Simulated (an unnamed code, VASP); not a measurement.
## One calculation of W2N, two programs

```xyz
3
Lattice="2.7640 0.0000 0.0000 -1.3820 2.3937 0.0000 0.0000 0.0000 30.0000" Properties=species:S:1:pos:R:3 pbc="T T T"
W     0.0000    1.5958   16.4601
W     1.3820    0.7979   13.5399
N     0.0000    0.0000   15.0000
```

The cell was built by a generator and needn't be a form met in nature.

Alike in both runs: functional PBE; dispersion D3(BJ); k mesh 18 × 18 × 1; occupations gaussian, width 0.1 eV; no spin polarisation.

The unnamed code relaxed the structure, and its values are those at the end. VASP's run is a single point on that final structure, the one shown.

```csv
,VASP,unnamed code
version,VASP 6.6.1,unnamed code
potentials or method,"VASP PAW PBE potentials, release 64 (W_sv, N)","scalar-relativistic, plane waves, PAW"
plane-wave cutoff (eV),520,420
valence electrons in the cell,33,33
```

The unnamed code gave:

* gap on the k mesh at the Fermi level (eV): none
* rms of the force components (eV/Å): 0.000
* work function, face that differs most (eV): 5.31

Question: Estimate VASP's values.

Answer: gap on the k mesh at the Fermi level (eV): none; rms of the force components (eV/Å): 0.045; work function, face that differs most (eV): 5.31.

A gap of «none» marks a metal or a gap that the smearing closes. With one functional, cell and mesh, what is left measures potentials, basis and numerics.

The runs have no spin-orbit coupling, so splittings on W are missing.
